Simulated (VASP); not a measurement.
The system is HfTaN3.

```xyz
5
Lattice="3.8000 0.0000 0.0000 0.0000 3.8000 0.0000 0.0000 0.0000 4.4300" Properties=species:S:1:pos:R:3 pbc="T T T"
Hf    0.0000    0.0000    0.0000
Ta    1.9000    1.9000    2.2150
N     1.9000    0.0000    3.1010
N     0.0000    1.9000    1.3290
N     1.9000    1.9000    0.0000
```

The cell was built by a generator and needn't be a form met in nature.

```yaml
Program: VASP 6.6.1
Task: relaxation of cell and atoms
Functional: PBE
Potentials_or_basis: VASP PAW PBE potentials, release 64 (Hf_pv, Ta_pv, N)
Cutoff: 520 eV
k_mesh: 4 × 4 × 3
Occupations: gaussian, width 0.15 eV
Spin: no spin polarisation
```

At the start: pressure -16.3 GPa; volume 12.79 Å³/atom.

Question: How do energy, volume and symmetry change on relaxing?

Answer: Over 11 steps the energy falls by 174.2 meV/atom and the volume is 11.94 Å³/atom (-6.7 %); space group P-4m2 (No. 115, to 0.05 Å).

Step by step:
```csv
step,energy change (eV),largest force (eV/Å),pressure (GPa),volume (Å³)
1,0.0000,2.2919,-16.25,63.97
2,-0.0220,0.0435,38.32,52.65
3,-0.5427,1.4265,6.13,57.79
4,-0.8001,0.3532,3.81,58.73
5,-0.8009,0.4619,3.82,58.78
6,-0.8120,0.0134,-5.35,61.02
7,-0.8253,0.2075,-1.88,60.04
8,-0.8502,0.0499,-1.05,59.86
9,-0.8657,0.2637,0.38,59.51
10,-0.8658,0.2259,0.26,59.55
11,-0.8710,0.0244,0.25,59.68
```

Final structure:
```xyz
5
Lattice="3.5273 0.0000 0.0000 0.0000 3.5273 0.0000 0.0000 0.0000 4.7966" Properties=species:S:1:pos:R:3 pbc="T T T"
Hf    3.5273    0.0000    0.0000
Ta    1.7637    1.7637    2.3983
N     1.7637    0.0000    3.2379
N     0.0000    1.7637    1.5587
N     1.7637    1.7637    0.0000
```

Caveat: the k mesh is coarse (spacing up to 0.47 Å⁻¹), so the values aren't converged.

Cost: the PBE cell relaxation behind this (5 atoms in its input) took 31 s of wall time on 2 MPI ranks of Intel Xeon 6975P-C (Granite Rapids). The command was `mpirun -np 2 vasp_std > vasp.out`. The host was shared, so the time is rough.
